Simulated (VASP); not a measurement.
Calculation: PBE GGA, VASP's PBE PAW potentials (set 64) (plane waves; VASP 6.6.1).

VASP input:

POSCAR:
```
Al3Sc(111) slab
5.8081520
  1.0000000473   0.0000000000   0.0000000000
 -0.5000000236   0.8660253906   0.0000000000
  0.0000000000   0.0000000000   5.0364657324
Sc Al
6 18
Cartesian
  0.5000005236   0.2886748415   1.5024775099
 -0.5000000236   0.8660253906   1.9072246555
 -0.0000005000   0.5773505490   2.3120728316
  0.5000005236   0.2886748415   2.7243929008
 -0.5000000236   0.8660253906   3.1292410769
 -0.0000005000   0.5773505490   3.5339882224
 -0.2455024387   0.7190911506   1.4698363603
  0.0000005000   0.2938676139   1.4698363603
  0.2455034387   0.7190911506   1.4698363603
  0.2453955552   0.4356710794   1.8966058331
 -0.0000000000   0.8607086224   1.8966058331
 -0.2453955553   0.4356710794   1.8966058331
  0.7505936625   0.1439948344   2.3134609360
  0.4999995236   0.5780365879   2.3134609360
  0.2494053847   0.1439948344   2.3134609360
 -0.2505936389   0.7220305562   2.7230047964
  0.0000005000   0.2879888027   2.7230047964
  0.2505946389   0.7220305562   2.7230047964
  0.2546044684   0.4303543112   3.1398598993
  0.5000000237   0.0053167681   3.1398598993
  0.7453955789   0.4303543112   3.1398598993
  0.7455024623   0.1469342400   3.5666293720
  0.4999995236   0.5721577766   3.5666293720
  0.2544965849   0.1469342400   3.5666293720
```

File KPOINTS:
```
Automatic mesh
0
Gamma
6 6 1
0 0 0
```

INCAR:
```
ALGO = Normal
DIPOL = 0.5 0.5 0.5
EDIFF = 1E-6
ENCUT = 400
GGA = PE
IDIPOL = 3
ISMEAR = 1
LASPH = T
LCHARG = F
LDIPOL = T
LMAXMIX = 4
LORBIT = 11
LREAL = Auto
LVHAR = T
LWAVE = F
NELM = 100
NELMIN = 4
PREC = Normal
SIGMA = 0.1
SYSTEM = Al3Sc(111) slab
```

POTCAR, in this order: Sc_sv Al (PBE.64 set). Program: vasp_std. Read from the step before: WAVECAR.

Question: What will the output report for the number of irreducible k-points (NKPTS), largest plane-wave count, number of space-group operations, FFT grid (NGX, NGY, NGZ)?

Answer: 
```yaml
number of irreducible k-points (NKPTS): 7
largest_plane_wave_count: 15599
number_of_space_group_operations: 12
FFT grid (NGX, NGY, NGZ): 28 × 28 × 144
```

The cell is a thin slab with vacuum, built from Al3Sc (L1_2): (111) face.
